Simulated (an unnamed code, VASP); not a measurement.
# Se (linear Se chain): VASP beside the unnamed code, part 2 of 2

Aim: how closely do two programs agree when they are given the same cell, functional and k mesh? The structure shown is the end of the unnamed-code relaxation below.

VASP 6.6.1 and the unnamed code.

So far: The structure; the unnamed code: relaxation, PBE; VASP: single point, PBE; Comparison; the unnamed code: relaxation, PBEsol; VASP: single point, PBEsol.

## 6. VASP: single point, PBEsol (continued)

Level of this step: PBEsol, zero-moment start; plane waves and PAW (Se) (VASP).

Numbers of over 12 decimals in the logs are rounded to 6 here.

From OUTCAR (step 6):

```text
  Total        0.0638338      0.0638338      0.0718639      0.0000000      0.0000000     -0.0000000
  in kB        0.7740191      0.7740191      0.8713871      0.0000000      0.0000000     -0.0000000
  external PRESSURE =       0.8064751 kB  Pullay stress =       0.0000000 kB

  FREE ENERGIE OF THE ION-ELECTRON SYSTEM (eV)
  ---------------------------------------------------
  free  energy   TOTEN  =        -3.1630824392 eV

  energy  without entropy=       -3.1565389487  energy(sigma->0) =       -3.15981069

 magnetization (x)
# of ion       s       p       d       tot
------------------------------------------
    1       -0.000  -0.000  -0.000  -0.000

[... 2 parts as in an earlier step ...]

[... 2 further parts left out ...]
[key lines of the parts left out:]
E-fermi :  -3.7586
```

## 7. Differences

What differs besides the data sets and the points named for the pairs above, as far as they apply: the data sets hold 16 valence electrons in the unnamed code (on its default PAW (the set named soft_2) files) and 6 in VASP; the unnamed code makes its cores anew for this functional, VASP keeps those of its PBE data sets. Total energies have different zeros and are not compared.

The two programs side by side:

```tsv
quantity	unnamed code	VASP	difference
pressure (GPa)	0.05	0.08	-0.03
```

## 8. The unnamed code: relaxation, LDA

This run makes the geometry at which the two programs are then compared. The cell compared in this pair holds 131.38 Å³, against 132.13 Å³ for the pair before.

The structure compared here is the end of the unnamed-code relaxation.

Contents of input.yaml:

```yaml
crystal:
  lattice:
    - [7.5, 0.0, 0.0]
    - [0.0, 7.5, 0.0]
    - [0.0, 0.0, 2.232]
  atoms:
    - { symbol: Se, position: [0.5, 0.5, 0.0], spin: 0.3 }
magnetization:
  spin_polarized: true
kpoints:
  mp_grid: { grid: [1, 1, 36] }
scf:
  occupations: { method: fermi_dirac, width: 0.05 }
hamiltonian:
  xc: lda
relax:
  cell: { fix: [a, b, alpha, beta, gamma] }
  max_steps: 60
```

On the command line:

```bash
dft run input.yaml --threads 4 --pin off --max-ram 8192MiB --backend cpu --events-out ev --progress --plain --runs-dir out
```

The program printed:

```text
[...]
Crystal: 1 atoms, lattice volume = 125.550 Å³
Basis set: ecut = 420 eV, 2463 PW (Γ)
Bands: 13, of which v1, the nominal top of the filled ones, is band 8 counted from 1 (7 counted from 0)
Symmetry: 16 space group operations
[...]
k-points: 19 of 36
[...]
Starting moments: Σ|m| = 0.3 μB on 1 of 1 site
[...]
0.079030       0.000000       0.000000
        0.000000       0.079030       0.000000
        0.000000       0.000000       0.004718
  P = ⅓ Tr σ = 0.0543 GPa (0.543 kbar)
--- Relaxed structure (4 steps of the walk, 4 accepted, 1 SCFs on fresh bases) ---
[...]
cell:  # Å, volume = 131.3847 Å³
    - [7.5, 0.0, 0.0]
    - [0.0, 7.5, 0.0]
    - [0.0, 0.0, 2.335728]
  atoms:
    - { symbol: Se, position: [0.5, 0.5, 0.0] }
[key lines of the parts left out:]
SCF converged after 6 iterations
Magnetization: -0.0000 μB (8.0000 up, 8.0000 down)
Free energy (F): -5382.423323 eV
Fermi energy:    -3.011503 eV
```

The job ended after 8.2 s (4 threads of AMD EPYC 9R14 (Zen 4), shared host).

## 9. VASP: single point, LDA

The same cell, functional (in two slightly different forms), mesh and smearing now go to VASP, with its own data sets.

Contents of INCAR:

```
SYSTEM = Se
PREC = Accurate
ENCUT = 500
EDIFF = 1E-06
NELM = 200
ISMEAR = -1
SIGMA = 0.05
LREAL = .FALSE.
ALGO = Normal
GGA = PW92
NBANDS = 9
ISPIN = 2
MAGMOM = -0
LORBIT = 11
LWAVE = .FALSE.
LCHARG = .FALSE.
ISIF = 2
LASPH = .TRUE.
GGA_COMPAT = .FALSE.
KPAR = 2
```

Contents of POSCAR:

```
Se
1.0
    7.5000000000      0.0000000000      0.0000000000
    0.0000000000      7.5000000000      0.0000000000
    0.0000000000      0.0000000000      2.3357278537
Se
1
Direct
    0.5000000000      0.5000000000      0.0000000000
```

Contents of KPOINTS:

```
Automatic mesh
0
Gamma
1 1 36
0 0 0
```

The projector-augmented-wave data sets are Se (LDA family, release 64).

On the command line:

```bash
mpirun -np 2 vasp_std
```

The program printed:

```text
[banner, memory and clock lines left out]
running    2 mpi-ranks, on    1 nodes
[...]
[... a notice as in an earlier step ...]

 LDA part: xc-table for (Slater(with rela. corr.)+PW92), standard interpolation
 POSCAR, INCAR and KPOINTS ok, starting setup
[...]
entering main loop
       N       E                     dE             d eps       ncg     rms          rms(c)
DAV:   1     0.336011028708E+02    0.33601E+02   -0.20124E+03   684   0.432E+02
DAV:   2    -0.651430195648E+00   -0.34253E+02   -0.27108E+02   926   0.679E+01
DAV:   3    -0.330128814442E+01   -0.26499E+01   -0.26156E+01   803   0.275E+01
DAV:   4    -0.332917334315E+01   -0.27885E-01   -0.27875E-01   920   0.330E+00
[...]
DAV:  13    -0.332564308740E+01   -0.15269E-04   -0.79020E-07   706   0.332E-03    0.467E-04
DAV:  14    -0.332564444315E+01   -0.13557E-05   -0.23706E-08   756   0.781E-04    0.306E-04
DAV:  15    -0.332564540557E+01   -0.96242E-06   -0.53157E-08   714   0.101E-03
   1 F= -.33256454E+01 E0= -.33224001E+01  d E =-.649057E-02  mag=     0.0000
```

Hardware: 2 MPI ranks of AMD EPYC 9R45 (Zen 5), shared host.

From OUTCAR (step 9):

```text
  Total        0.0638799      0.0638799      0.0672028      0.0000000     -0.0000000      0.0000000
  in kB        0.7789863      0.7789863      0.8195085      0.0000000     -0.0000000      0.0000000
  external PRESSURE =       0.7924937 kB  Pullay stress =       0.0000000 kB

  FREE ENERGIE OF THE ION-ELECTRON SYSTEM (eV)
  ---------------------------------------------------
  free  energy   TOTEN  =        -3.3256454056 eV

  energy  without entropy=       -3.3191548398  energy(sigma->0) =       -3.32240012

 magnetization (x)
# of ion       s       p       d       tot
------------------------------------------
    1       -0.000   0.000  -0.000   0.000

[... 2 parts as in an earlier step ...]

[... 2 further parts left out ...]
[key lines of the parts left out:]
E-fermi :  -3.8256
```

## 10. Comparison

What differs besides the data sets and the points named for the pairs above, as far as they apply: the data sets hold 16 valence electrons in the unnamed code (on its default PAW (the set named soft_2) files) and 6 in VASP; VASP's log shows a relativistic correction to its local exchange, the unnamed code's none. Total energies have different zeros and are not compared.

Both answers:

```tsv
quantity	unnamed code	VASP	difference
pressure (GPa)	0.05	0.08	-0.02
```

## 11. What came out

```yaml
difference_in_pressure_single_point_pbe: -0.011 GPa
difference_in_pressure_single_point_pbesol: -0.026 GPa
difference_in_pressure_single_point_lda: -0.025 GPa
```

The difference in pressure is -0.026 GPa (single point, PBEsol), within the 1 GPa picked in this series as the mark of a large difference. The data sets hold unlike numbers of valence electrons (16 in the unnamed code and 6 in VASP), so part of the differences may come from the potentials. 1 further pair of this series is not shown here. How closely two codes agree says nothing of how well the functional describes the real material.

[Lines on the potential files, build, host, timing and source positions are cut from VASP's logs without a mark.]

[Logs are printed without paths, hosts, clocks, repeated set-up lines and the standing remarks that a program may print on its own settings, such as how far it seeks lower states.]

[Hosts, paths, dates, database ids (printed as entryN), source tags and the programs' standing remarks are cut or masked in the printed files.]

[VASP runs that did not converge can be left out without a line of their own.]
